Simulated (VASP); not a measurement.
Write the native input for VASP 6.6.1 that does the following.

| Item | Value |
| --- | --- |
| Task | single point |
| Functional | PBE |
| Potentials or basis | VASP PAW PBE potentials, release 64 (Ir, P) |
| Cutoff | 520 eV |
| k mesh | 6 × 5 × 3 |
| Occupations | tetrahedron |
| Spin | no spin polarisation |
| Dipole correction | no |
| Further INCAR settings | ALGO = Normal; EDIFF = 1e-07; NBANDS = 22 |

The structure of PIr lies in POSCAR:

```
PIr
1.0
    2.7875100000      0.0000000000      0.0000000000
    0.0000000000      3.6153690000      0.0000000000
    0.0000000000      0.0000000000      6.1457750000
Ir P
2 2
Direct
    0.2500000000      0.7500000000      0.4527000000
    0.7500000000      0.2500000000      0.5473000000
    0.2500000000      0.2500000000      0.2213000000
    0.7500000000      0.7500000000      0.7787000000
```

The cell was built by a generator and needn't be a form met in nature.

These files were run (other wordings do the same):

INCAR

```
  PREC = Accurate
  ENCUT = 520
  EDIFF = 1E-7
  ISMEAR = -5
  SIGMA = 0.1
  LREAL = F
  LASPH = T
  NELM = 100
  ALGO = Normal
  ISIF = 2
  LWAVE = F
  LCHARG = F
  GGA = PE
  NBANDS = 22
```

KPOINTS

```
Automatic mesh
0
Gamma
  6 5 3
```

Potentials or basis: VASP PAW PBE potentials, release 64 (Ir, P).

Command:

```bash
$ cat potpaw_PBE.64/Ir/POTCAR potpaw_PBE.64/P/POTCAR > POTCAR
$ mpirun -np 1 vasp_std > vasp.out
```

Results of the run:

The pressure is 66.3 GPa. The largest force is 5.023 eV/Å and the band gap on the k mesh is none (metal or under the smearing width).

Caveat: the k mesh is coarse (spacing up to 0.38 Å⁻¹), so the values aren't converged; the pressure on the cell as given is tens of GPa; forces of over 1 eV/Å show positions far from the minimum, so gaps and moduli don't describe the material at rest; tetrahedron occupations give inexact forces and stress in metals.

Run time: 29 s on 1 thread of AMD EPYC 9R14 (Zen 4), on a shared host, peak memory 0.16 GiB.
